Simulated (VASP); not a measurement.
A run of VASP 6.6.1:

The input POSCAR:

```
SnGeTe3
1.0
    4.1684710000      0.0000000000      0.0000000000
   -2.0842350000      3.6100020000      0.0000000000
    0.0000000000      0.0000000000     10.3074800000
Sn Ge Te
1 1 3
Direct
    0.0000000000      0.0000000000      0.3670630000
    0.3333330000      0.6666670000      0.9843200000
    0.3333330000      0.6666670000      0.5366020000
    0.6666670000      0.3333330000      0.1829530000
    0.0000000000      0.0000000000      0.8390820000
```

The input INCAR.step1:

```
SYSTEM = SnGeTe3
PREC = Accurate ; ENCUT = 520
EDIFF = 1E-7 ; ISMEAR = 0
SIGMA = 0.1 ; LREAL = .FALSE.
LASPH = .TRUE. ; NELM = 80
ALGO = Normal ; ISIF = 2
LWAVE = .FALSE. ; LCHARG = .TRUE.
GGA = PE ; KPAR = 2
```

Contents of KPOINTS.step1:

```
Automatic mesh
0
G
  8 8 4
  0 0 0
```

INCAR.step2

```
SYSTEM = SnGeTe3
PREC = Accurate ; ENCUT = 520
EDIFF = 1E-7 ; ISMEAR = -5
SIGMA = 0.1 ; LREAL = .FALSE.
LASPH = .TRUE. ; NELM = 80
ALGO = Normal ; ISIF = 2
LWAVE = .FALSE. ; LCHARG = .FALSE.
GGA = PE ; LORBIT = 10
KPAR = 2 ; NEDOS = 2001
ICHARG = 11
```

The input KPOINTS.step2:

```
Automatic mesh
0
G
  12 12 6
  0 0 0
```

Potentials or basis: VASP PAW PBE potentials, release 64 (Sn_d, Ge_d, Te).

Launch:

```sh
$ cat potpaw_PBE.64/Sn_d/POTCAR potpaw_PBE.64/Ge_d/POTCAR potpaw_PBE.64/Te/POTCAR > POTCAR
$ cp INCAR.step1 INCAR
$ cp KPOINTS.step1 KPOINTS
$ mpirun -np 2 vasp_std > vasp.out
$ cp INCAR.step2 INCAR
$ cp KPOINTS.step2 KPOINTS
$ mpirun -np 2 vasp_std > vasp.out
```

Hardware: 2 MPI ranks on Intel(R) Xeon(R) Platinum 8488C (Sapphire Rapids), with other jobs on the host.

Task: Estimate the wall time of this run.

Result: It took 3 min on 2 MPI ranks on Intel(R) Xeon(R) Platinum 8488C (Sapphire Rapids) (shared host), peak memory 0.56 GiB a rank. Counts: scf iterations 9, k points 100.
